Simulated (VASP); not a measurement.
## VASP 6.6.1 run: SnI$_{2}$

INCAR

```
NBANDS = 21
NELM = 120
LASPH = .TRUE.
LREAL = .FALSE.
ALGO = Damped
ENCUT = 520
NSW = 0
ISMEAR = 0
GGA = PS
TIME = 0.5
LCHARG = .FALSE.
EDIFF = 1E-7
IBRION = -1
ISIF = 2
SIGMA = 0.01
LWAVE = .FALSE.
PREC = Accurate
```

KPOINTS

```
KPOINTS created by Atomic Simulation Environment
0
Gamma
6 6 6
0 0 0
```

POSCAR

```
Sn I
 1.0000000000000000
    -0.0000000000000000    3.9144020073638610    3.9144020073638610
     3.9144020073638610   -0.0000000000000000    3.9144020073638610
     3.9144020073638610    3.9144020073638610   -0.0000000000000000
 Sn  I
   1   2
Cartesian
 -0.0000000000000000  0.0000000000000000  0.0000000000000000
  1.9572010036819305  1.9572010036819305  1.9572010036819305
  5.8716030110457913  5.8716030110457913  5.8716030110457913
```

The recommended PBE PAW datasets give the neutral cell 28 valence electrons.

Command

```
mpirun -np 1 vasp_std
```

Question: Predict the outcome of this run.

Answer: It converged. Results: gap between bands v and c on the k mesh 1.42 eV; least direct gap on the k mesh 1.64 eV; pressure -1.5 GPa. Band v is the last that the valence electrons fill when counted band by band, and c is the next.

OSZICAR

```
N       E                     dE             d eps       ncg     rms           ort
DAV:   1     0.288791764159E+03    0.28879E+03   -0.10746E+04   336   0.143E+03
DAV:   2     0.828717781690E+02   -0.20592E+03   -0.19980E+03   336   0.364E+02
DAV:   3     0.191883176384E+02   -0.63683E+02   -0.60690E+02   336   0.190E+02
DAV:   4    -0.184533553975E+01   -0.21034E+02   -0.20278E+02   336   0.114E+02
DAV:   5    -0.688556135031E+01   -0.50402E+01   -0.48957E+01   336   0.481E+01
SDA:   6    -0.672469541288E+01    0.16087E+00   -0.20924E+01   336   0.418E+01   0.000E+00
DMP:   7    -0.814742917096E+01   -0.14227E+01   -0.79629E+00   336   0.110E+01   0.147E+01
DMP:   8    -0.859941908070E+01   -0.45199E+00   -0.19860E+00   336   0.352E+00   0.135E+00
DMP:   9    -0.872434144878E+01   -0.12492E+00   -0.90988E-01   336   0.167E+00   0.454E-01
DMP:  10    -0.879444860912E+01   -0.70107E-01   -0.44491E-01   336   0.634E-01   0.767E-01
...
DMP:  15    -0.884395597565E+01   -0.22579E-03   -0.99388E-04   336   0.169E-03   0.881E-04
DMP:  16    -0.884400698528E+01   -0.51010E-04   -0.37742E-04   336   0.745E-04   0.298E-05
DMP:  17    -0.884402999067E+01   -0.23005E-04   -0.19530E-04   336   0.332E-04   0.177E-04
DMP:  18    -0.884404378482E+01   -0.13794E-04   -0.96899E-05   336   0.139E-04   0.164E-04
DMP:  19    -0.884405079587E+01   -0.70110E-05   -0.37279E-05   336   0.471E-05   0.824E-05
DMP:  20    -0.884405344974E+01   -0.26539E-05   -0.12665E-05   336   0.150E-05   0.309E-05
DMP:  21    -0.884405427657E+01   -0.82684E-06   -0.37007E-06   336   0.432E-06   0.926E-06
DMP:  22    -0.884405451387E+01   -0.23730E-06   -0.11447E-06   336   0.144E-06   0.256E-06
DMP:  23    -0.884405459688E+01   -0.83010E-07   -0.36890E-07   336   0.485E-07   0.757E-07
   1 F= -.88440546E+01 E0= -.88440546E+01  d E =-.429669E-67
```

On sound settings PBEsol gives a gap of 1.42 eV on its mesh and a pressure of -1.5 GPa for the intended cell.

The VASP run behind this (3 atoms in its input) took 56 s of wall time on one MPI rank of Intel Xeon Platinum 8488C. The host was shared with other jobs, which can slow a run.
